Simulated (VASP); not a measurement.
OSZICAR of a VASP run on CsCl (CsCl type):

OSZICAR:
```
...
RMM:   7    -0.579904072402E+02   -0.37524E-07   -0.25378E-07   883   0.223E-03
RMM:   8    -0.579904072397E+02    0.51023E-09   -0.96667E-08   796   0.747E-04
 Linear response G [H, r] |phi>, progress :
  Direction:   2
       N       E                     dE             d eps       ncg     rms
RMM:   1    -0.678334566681E+02   -0.67833E+02    0.11428E+02   979   0.822E+01
RMM:   2    -0.637138525365E+02    0.41196E+01   -0.43653E+00   860   0.163E+01
RMM:   3    -0.637921710475E+02   -0.78319E-01   -0.83769E-02   840   0.209E+00
RMM:   4    -0.637936500386E+02   -0.14790E-02   -0.37289E-03   883   0.376E-01
RMM:   5    -0.637937196892E+02   -0.69651E-04   -0.13332E-04   894   0.618E-02
RMM:   6    -0.637937212133E+02   -0.15241E-05   -0.43085E-06   907   0.118E-02
RMM:   7    -0.637937212773E+02   -0.63973E-07    0.10537E-06   910   0.235E-03
RMM:   8    -0.637937212832E+02   -0.59004E-08    0.36188E-06   814   0.740E-04
RMM:   9    -0.637937211021E+02    0.18112E-06    0.11740E-05   675   0.464E-04
RMM:  10    -0.637937210782E+02    0.23861E-07    0.11558E-05   581   0.430E-04
RMM:  11    -0.637937210758E+02    0.24232E-08    0.55862E-06   587   0.431E-04
RMM:  12    -0.637937210841E+02   -0.83391E-08    0.87448E-06   571   0.429E-04
 Linear response G [H, r] |phi>, progress :
  Direction:   3
       N       E                     dE             d eps       ncg     rms
RMM:   1    -0.738176866595E+02   -0.73818E+02    0.75134E+01   943   0.820E+01
RMM:   2    -0.724233500214E+02    0.13943E+01   -0.38629E+00   825   0.157E+01
RMM:   3    -0.725094652714E+02   -0.86115E-01   -0.63492E-02   821   0.191E+00
RMM:   4    -0.725108181347E+02   -0.13529E-02   -0.24864E-03   873   0.322E-01
RMM:   5    -0.725108796892E+02   -0.61554E-04   -0.61073E-05   877   0.515E-02
RMM:   6    -0.725108805758E+02   -0.88661E-06    0.11397E-05   887   0.953E-03
RMM:   7    -0.725108805881E+02   -0.12261E-07    0.14680E-05   887   0.192E-03
RMM:   8    -0.725108805046E+02    0.83515E-07    0.16128E-05   758   0.637E-04
RMM:   9    -0.725108806033E+02   -0.98735E-07    0.18442E-05   631   0.437E-04
RMM:  10    -0.725108807157E+02   -0.11238E-06    0.32222E-05   552   0.413E-04
RMM:  11    -0.725108807818E+02   -0.66129E-07    0.30204E-05   545   0.416E-04
RMM:  12    -0.725108807375E+02    0.44294E-07    0.16356E-05   545   0.414E-04
 Linear response to external field (no local field effect), progress :
  Direction:   1
       N       E                     dE             d eps       ncg     rms          rms(c)
RMM:   1    -0.332760043753E+00   -0.33276E+00   -0.87688E-01   953   0.324E+00
RMM:   2    -0.332311627013E+00    0.44842E-03   -0.65143E-03   831   0.505E-01
RMM:   3    -0.332349482068E+00   -0.37855E-04   -0.88168E-05   834   0.516E-02
RMM:   4    -0.332350393389E+00   -0.91132E-06   -0.27099E-06   861   0.767E-03
RMM:   5    -0.332350425383E+00   -0.31994E-07   -0.91500E-08   805   0.124E-03
RMM:   6    -0.332350426389E+00   -0.10056E-08   -0.34727E-09   660   0.226E-04
 Linear response to external field (no local field effect), progress :
  Direction:   2
       N       E                     dE             d eps       ncg     rms          rms(c)
RMM:   1    -0.409400890398E+00   -0.40940E+00   -0.11281E+00   944   0.347E+00
RMM:   2    -0.408867371996E+00    0.53352E-03   -0.79770E-03   847   0.556E-01
RMM:   3    -0.408914176764E+00   -0.46805E-04   -0.11546E-04   847   0.580E-02
RMM:   4    -0.408915468955E+00   -0.12922E-05   -0.36792E-06   883   0.895E-03
RMM:   5    -0.408915514741E+00   -0.45786E-07   -0.12968E-07   823   0.146E-03
RMM:   6    -0.408915516312E+00   -0.15718E-08   -0.98709E-09   708   0.274E-04
 Linear response to external field (no local field effect), progress :
  Direction:   3
       N       E                     dE             d eps       ncg     rms          rms(c)
RMM:   1    -0.561160527813E+00   -0.56116E+00   -0.17217E+00   912   0.386E+00
RMM:   2    -0.561822777803E+00   -0.66225E-03   -0.89856E-03   827   0.536E-01
RMM:   3    -0.561881907123E+00   -0.59129E-04   -0.13563E-04   835   0.585E-02
RMM:   4    -0.561883483806E+00   -0.15767E-05   -0.37844E-06   857   0.901E-03
RMM:   5    -0.561883526208E+00   -0.42401E-07   -0.12287E-07   809   0.143E-03
RMM:   6    -0.561883527375E+00   -0.11673E-08   -0.62851E-09   660   0.258E-04
 Linear response to external field, progress :
  Direction:   1
       N       E                     dE             d eps       ncg     rms          rms(c)
RMM:   1    -0.434461988115E+00   -0.43446E+00   -0.12424E+00  1869   0.352E+00
RMM:   2    -0.434334223089E+00    0.12777E-03   -0.78199E-03  1666   0.531E-01    0.132E+00
RMM:   3    -0.388624747189E+00    0.45709E-01   -0.74078E-02  1611   0.144E+00    0.636E-01
RMM:   4    -0.395080649073E+00   -0.64559E-02   -0.41486E-02  1656   0.107E+00    0.191E-01
RMM:   5    -0.404142296043E+00   -0.90616E-02   -0.11296E-03  1648   0.256E-01    0.222E-02
RMM:   6    -0.404246698581E+00   -0.10440E-03   -0.90300E-05  1692   0.513E-02    0.993E-03
RMM:   7    -0.404549659316E+00   -0.30296E-03   -0.10198E-05  1741   0.198E-02    0.398E-03
RMM:   8    -0.404548502387E+00    0.11569E-05   -0.46164E-06  1676   0.966E-03    0.300E-03
RMM:   9    -0.404589745543E+00   -0.41243E-04   -0.23327E-07  1710   0.323E-03    0.543E-04
RMM:  10    -0.404595615903E+00   -0.58704E-05    0.11007E-07  1733   0.132E-03    0.108E-04
RMM:  11    -0.404595657991E+00   -0.42088E-07   -0.26004E-07  1588   0.296E-04    0.354E-05
RMM:  12    -0.404595203882E+00    0.45411E-06    0.37876E-08  1115   0.761E-05    0.236E-05
RMM:  13    -0.404595022930E+00    0.18095E-06    0.23062E-08   841   0.530E-05    0.131E-05
RMM:  14    -0.404594956800E+00    0.66131E-07    0.17009E-08   788   0.577E-05    0.428E-06
 Linear response to external field, progress :
  Direction:   2
       N       E                     dE             d eps       ncg     rms          rms(c)
RMM:   1    -0.434444882519E+00   -0.43444E+00   -0.12423E+00  1870   0.352E+00
RMM:   2    -0.434333470038E+00    0.11141E-03   -0.78414E-03  1662   0.532E-01    0.132E+00
RMM:   3    -0.388619779910E+00    0.45714E-01   -0.74046E-02  1610   0.144E+00    0.635E-01
RMM:   4    -0.395075278104E+00   -0.64555E-02   -0.41444E-02  1654   0.107E+00    0.191E-01
RMM:   5    -0.404147083289E+00   -0.90718E-02   -0.11261E-03  1647   0.256E-01    0.222E-02
RMM:   6    -0.404248777987E+00   -0.10169E-03   -0.89518E-05  1692   0.514E-02    0.993E-03
RMM:   7    -0.404549542003E+00   -0.30076E-03   -0.10009E-05  1737   0.197E-02    0.398E-03
RMM:   8    -0.404548980204E+00    0.56180E-06   -0.46455E-06  1680   0.968E-03    0.302E-03
RMM:   9    -0.404589824501E+00   -0.40844E-04   -0.27319E-07  1705   0.325E-03    0.535E-04
RMM:  10    -0.404595537333E+00   -0.57128E-05   -0.72285E-08  1744   0.131E-03    0.104E-04
RMM:  11    -0.404595627620E+00   -0.90287E-07   -0.17793E-07  1583   0.292E-04    0.350E-05
RMM:  12    -0.404595194917E+00    0.43270E-06    0.56886E-08  1108   0.779E-05    0.235E-05
RMM:  13    -0.404595014750E+00    0.18017E-06    0.81421E-09   843   0.538E-05    0.134E-05
RMM:  14    -0.404594946273E+00    0.68476E-07    0.15225E-09   796   0.570E-05    0.466E-06
 Linear response to external field, progress :
  Direction:   3
       N       E                     dE             d eps       ncg     rms          rms(c)
RMM:   1    -0.434414595303E+00   -0.43441E+00   -0.12420E+00  1874   0.352E+00
RMM:   2    -0.434332286825E+00    0.82308E-04   -0.77978E-03  1666   0.529E-01    0.132E+00
RMM:   3    -0.388619643720E+00    0.45713E-01   -0.74007E-02  1609   0.144E+00    0.635E-01
RMM:   4    -0.395077519316E+00   -0.64579E-02   -0.41433E-02  1654   0.107E+00    0.191E-01
RMM:   5    -0.404152730136E+00   -0.90752E-02   -0.11286E-03  1650   0.256E-01    0.222E-02
RMM:   6    -0.404245028894E+00   -0.92299E-04   -0.90978E-05  1689   0.514E-02    0.993E-03
RMM:   7    -0.404548358770E+00   -0.30333E-03   -0.10156E-05  1739   0.196E-02    0.397E-03
RMM:   8    -0.404549448069E+00   -0.10893E-05   -0.46153E-06  1674   0.963E-03    0.302E-03
RMM:   9    -0.404589806568E+00   -0.40358E-04   -0.29852E-07  1711   0.326E-03    0.548E-04
RMM:  10    -0.404595657101E+00   -0.58505E-05   -0.19985E-07  1732   0.133E-03    0.113E-04
RMM:  11    -0.404595675034E+00   -0.17934E-07   -0.52634E-07  1580   0.299E-04    0.365E-05
RMM:  12    -0.404595198864E+00    0.47617E-06   -0.90601E-08  1094   0.756E-05    0.244E-05
RMM:  13    -0.404595008253E+00    0.19061E-06   -0.70657E-08   845   0.542E-05    0.133E-05
RMM:  14    -0.404594947951E+00    0.60301E-07   -0.24826E-09   806   0.592E-05    0.445E-06
```

Task: Do the RMM lines in this part of the log mean that the ground state was solved with ALGO = Fast or VeryFast?

Result: No. They belong to the linear-response part (LEPSILON = .TRUE.), which prints RMM lines here although the INCAR had ALGO = Normal. That setting solves the ground state by blocked Davidson.

Task: Can one tell from these lines whether the ground-state energy converged?

Result: No, since they all come from the linear response, and their E column isn't the crystal's total energy. The ground state, solved before them, did reach self-consistency, with EDIFF = 1E-8, NELM = 100 (LDA (Ceperley-Alder, Perdew-Zunger), plane waves, VASP's LDA PAW potentials (set 64)).

The compound is CsCl in the CsCl type structure. It was relaxed first, which changed the volume by -10 %.
